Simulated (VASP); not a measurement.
**FeCu: single point with PBE**

FeCu:

```xyz
2
Lattice="0.0000 2.1697 2.1697 2.1697 0.0000 2.1697 2.1697 2.1697 0.0000" Properties=species:S:1:pos:R:3 pbc="T T T"
Fe    2.1697    2.1697    2.1697
Cu    0.0000    0.0000    0.0000
```

The cell was built by a generator and needn't be a form met in nature.

| Quantity | Value |
| --- | --- |
| Program | VASP 6.6.1 |
| Task | single point |
| Functional | PBE |
| Potentials or basis | VASP PAW PBE potentials, release 64 (Fe, Cu) |
| Cutoff | 520 eV |
| k mesh | 11 × 11 × 11 |
| Occupations | fermi-dirac, width 0.05 eV |
| Spin | collinear spin, ferromagnetic start |
| Starting moments | [3.0, 0.6] μB |

```json
{"Pressure": "76.3 GPa", "Band gap on the k mesh": "none (metal or under the smearing width)", "Net moment": "2.68 μB per cell", "Site moments": "Fe +2.46; Cu +0.20 μB", "Valence electrons inside the program's atomic spheres": "Fe 7.56; Cu 10.50"}
```

Levels at points of the mesh, in eV from the Fermi level:
Spin up:
| k point | band 9 | band 10 | band 11 | band 12 | band 13 | band 14 |
| --- | --- | --- | --- | --- | --- | --- |
| (0.00, 0.00, 0.00) | -1.28 | 0.10 | 0.10 | 13.34 | 13.34 | 13.34 |
Spin down:
```csv
k point,band 4,band 5,band 6,band 7,band 8,band 9,band 10,band 11,band 12,band 13
"(0.00, 0.00, 0.00)",-4.81,-4.81,-4.81,0.86,0.86,0.86,1.65,1.65,13.28,13.55
```

Run time: 30 s on 1 thread of Intel(R) Xeon(R) Platinum 8488C (Sapphire Rapids) (shared host), peak memory 0.16 GiB.

Caveat: the pressure on the cell as given is tens of GPa.
